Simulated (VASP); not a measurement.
A convergence study with VASP on Ru (hcp): a few settings are varied, all else stays as given below, so the limit is that of these other settings. The cell's lengths are 1 % over those of the tabulated start and one atom is moved, so it is off equilibrium.

```
CELL_PARAMETERS angstrom
      1.36855    -2.37040     0.00000
      1.36855     2.37040     0.00000
      0.00000     0.00000     4.32280
ATOMIC_POSITIONS crystal
  Ru 0.33333 0.66667 0.25000
  Ru 0.68881 0.35547 0.75000
```

Level of theory: LDA (Ceperley-Alder, Perdew-Zunger), VASP's LDA PAW potentials (set 64) (plane waves; VASP). The last row used: 900 eV cut-off, 13×13×8 Γ-centred mesh, first-order Methfessel-Paxton smearing of 0.10 eV, potentials Ru_sv.

Energies of different potentials or hybrids have different zeros.

```tsv
setting	E (eV/atom)	pressure (GPa)	largest force (eV/Å)	plane waves
ENCUT = 520, POTCAR Ru_pv	-10.6269	-20.67	0.371	772
ENCUT = 700, POTCAR Ru_pv	-10.6270	-20.60	0.371	1194
ENCUT = 900, POTCAR Ru_pv	-10.6268	-20.54	0.371	1743
ENCUT = 300, POTCAR Ru	-10.6446	-23.16	0.361	341
ENCUT = 400, POTCAR Ru	-10.6417	-22.45	0.361	537
ENCUT = 520, POTCAR Ru	-10.6416	-22.50	0.360	772
ENCUT = 700, POTCAR Ru	-10.6417	-22.44	0.360	1194
ENCUT = 900, POTCAR Ru	(withheld)	(withheld)	0.360	1743
ENCUT = 300, POTCAR Ru_sv	-10.6383	-31.12	0.380	341
ENCUT = 400, POTCAR Ru_sv	-10.6375	-22.22	0.373	537
ENCUT = 520, POTCAR Ru_sv	-10.6309	-21.23	0.370	772
ENCUT = 700, POTCAR Ru_sv	-10.6310	(withheld)	0.370	1194
ENCUT = 900, POTCAR Ru_sv	-10.6310	-20.69	0.370	1743
```

**Question.** Some entries are withheld; supply them.

**Answer.** 
- ENCUT = 700, POTCAR Ru_sv, pressure (GPa): -20.81
- ENCUT = 900, POTCAR Ru, E (eV/atom): -10.6415
- ENCUT = 900, POTCAR Ru, pressure (GPa): -22.40

Left out are rungs that failed or repeat a setting and relaxations that didn't move; long series are thinned to 24 rows.

The compound is Ru in the hcp structure. The cell was not relaxed at this level, it is distorted from the ideal structure.
